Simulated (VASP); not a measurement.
Calculation: LDA (Ceperley-Alder, Perdew-Zunger), VASP's LDA PAW potentials (set 64) (plane waves; VASP).

Input for VASP

POSCAR:
```
Cs
1
   -2.0033044855     2.0033044855     2.0033044855
    2.0033044855    -2.0033044855     2.0033044855
    2.0033044855     2.0033044855    -2.0033044855
Cs
1
Direct
  0.0000000000   0.0000000000   0.0000000000
```

INCAR:
```
# general
SYSTEM =Cs
PREC   =Accurate
ENCUT  =500
LREAL  =.False.
LASPH  =.True.

# electronic loop
EDIFF  =1E-6
NELM   =100
ALGO   =Normal
LMAXMIX=4

# smearing
ISMEAR =1
SIGMA  =0.1

# ions
IBRION =2
NSW    =40
ISIF   =3
EDIFFG =-0.02
PSTRESS=100

# output
LWAVE  =.False.
LCHARG =.False.
```

KPOINTS:
```
Automatic mesh
0
Gamma
13 13 13
0 0 0
```

POTCAR, in this order: Cs_sv (LDA.64 set). Program: vasp_std.

The run wrote:

**OSZICAR**
```
       N       E                     dE             d eps       ncg     rms          rms(c)
DAV:   1     0.401081920701E+02    0.40108E+02   -0.42289E+03  1344   0.925E+02
DAV:   2     0.895409535981E+00   -0.39213E+02   -0.38660E+02  1904   0.137E+02
DAV:   3    -0.134934374571E+00   -0.10303E+01   -0.10220E+01  1504   0.263E+01
DAV:   4    -0.137685214637E+00   -0.27508E-02   -0.27508E-02  2288   0.152E+00
DAV:   5    -0.137685945860E+00   -0.73122E-06   -0.73101E-06  1536   0.164E-02    0.116E+00
DAV:   6    -0.688622819987E-01    0.68824E-01   -0.92092E-02  1448   0.182E+00    0.540E-01
DAV:   7    -0.482747086214E-01    0.20588E-01   -0.67079E-02  1552   0.156E+00    0.128E-01
DAV:   8    -0.477427351616E-01    0.53197E-03   -0.33441E-04  1816   0.186E-01    0.169E-02
DAV:   9    -0.477435360025E-01   -0.80084E-06   -0.20108E-06  1896   0.131E-02
   1 F= 0.19594549E+01 E0= 0.19595006E+01  d E =0.195945E+01
       N       E                     dE             d eps       ncg     rms          rms(c)
DAV:   1    -0.332722309897E-01    0.14471E-01   -0.11606E-01  1344   0.224E+00    0.307E-01
DAV:   2    -0.291213417988E-01    0.41509E-02   -0.60225E-03  1368   0.509E-01    0.139E-01
DAV:   3    -0.280098438681E-01    0.11115E-02   -0.41665E-03  1456   0.403E-01    0.265E-02
DAV:   4    -0.279976985730E-01    0.12145E-04   -0.13199E-05  1696   0.358E-02    0.173E-02
DAV:   5    -0.279931232235E-01    0.45753E-05   -0.38871E-06  1440   0.169E-02    0.414E-03
DAV:   6    -0.279931317989E-01   -0.85754E-08   -0.98429E-08   840   0.276E-03
   2 F= 0.19591628E+01 E0= 0.19591651E+01  d E =-.292085E-03
```

**OUTCAR**
```
------------------------ aborting loop because EDIFF is reached ----------------------------------------
  FORCE on cell =-STRESS in cart. coord.  units (eV):
  Direction    XX          YY          ZZ          XY          YZ          ZX
  --------------------------------------------------------------------------------------
  Total        1.9980024      1.9980024      1.9980024      0.0000000      0.0000000     -0.0000000
  in kB      100.5458317    100.5458317    100.5458317      0.0000000      0.0000000     -0.0000000
  external PRESSURE =       0.5458317 kB  Pullay stress =     100.0000000 kB
  volume of cell :       31.84
      direct lattice vectors                 reciprocal lattice vectors
    -1.996614299  1.996614299  1.996614299     0.000000000  0.250423930  0.250423930
     1.996614299 -1.996614299  1.996614299     0.250423930  0.000000000  0.250423930
     1.996614299  1.996614299 -1.996614299     0.250423930  0.250423930  0.000000000
 POSITION                                       TOTAL-FORCE (eV/Angst)
 -----------------------------------------------------------------------------------
      0.00000      0.00000      0.00000        -0.000000      0.000000      0.000000
 -----------------------------------------------------------------------------------
    total drift:                                0.000000     -0.000000      0.000000
  FREE ENERGIE OF THE ION-ELECTRON SYSTEM (eV)
  ---------------------------------------------------
  free  energy   TOTEN  =        -0.0279931318 eV

  energy  without entropy=       -0.0279860303  energy(sigma->0) =       -0.02799076
  enthalpy is  TOTEN    =         1.9591627652 eV   P V=        1.9871558970

 reached required accuracy - stopping structural energy minimisation
```
(Selected blocks of OUTCAR.)

### CONTCAR
```
Cs
   1.00000000000000
    -1.9966142986837765    1.9966142986837765    1.9966142986837765
     1.9966142986837765   -1.9966142986837765    1.9966142986837765
     1.9966142986837765    1.9966142986837765   -1.9966142986837765
  Cs
     1
Direct
     0.0000000000000000    0.0000000000000000    0.0000000000000000
```

File OUTCAR:
```
 val. band max:        6.3386077730   @ k =  -0.3077   0.3846   0.0769

 cond. band min:       6.3437116944   @ k =   0.1538   0.0000   0.0000


 Fermi energy:         6.3388964097

 k-point     1 :       0.0000    0.0000    0.0000
  band No.  band energies     occupation
      1     -18.5078      2.00000
      2      -2.7548      2.00000
      3      -2.7548      2.00000
      4      -2.7548      2.00000
      5       5.3340      2.00000
      6       9.5159      0.00000
      7       9.5159      0.00000
      8       9.5159      0.00000

 k-point     2 :       0.0769    0.0000    0.0000
  band No.  band energies     occupation
      1     -18.4604      2.00000
      2      -3.0804      2.00000
      3      -2.8409      2.00000
      4      -2.7641      2.00000
      5       5.6742      2.00000
      6       9.2509      0.00000
      7       9.3972      0.00000
      8       9.8087      0.00000

 k-point     3 :       0.1538    0.0000    0.0000
  band No.  band energies     occupation
      1     -18.3252      2.00000
      2      -3.8787      2.00000
      3      -3.0671      2.00000
      4      -2.7902      2.00000
      5       6.3437      0.91860
      6       8.6659      0.00000
      7       9.0699      0.00000
      8      10.6529      0.00000

 k-point     4 :       0.2308    0.0000    0.0000
  band No.  band energies     occupation
      1     -18.1237      2.00000
      2      -4.8434      2.00000
      3      -3.3601      2.00000
      4      -2.8278      2.00000
      5       6.4381     -0.04853
      6       8.0431     -0.00000
      7       9.3692      0.00000
      8      11.7769      0.00000

 k-point     5 :       0.3077    0.0000    0.0000
  band No.  band energies     occupation
      1     -17.8937      2.00000
      2      -5.7492      2.00000
      3      -3.6442      2.00000
      4      -2.8689      2.00000
      5       5.9456      2.00000
      6       7.5201     -0.00000
      7      10.3838      0.00000
...
```

Unless said otherwise, spin-orbit coupling is left out, though it shifts the bands of the heavy elements here.

The crystal is Cs in the bcc structure. This run relaxes it under an external pressure of 10 GPa. Real caesium leaves bcc for other structures well below this pressure, so the cell is a hypothetical one. Symmetry was kept, so distortions that lower it aren't found.
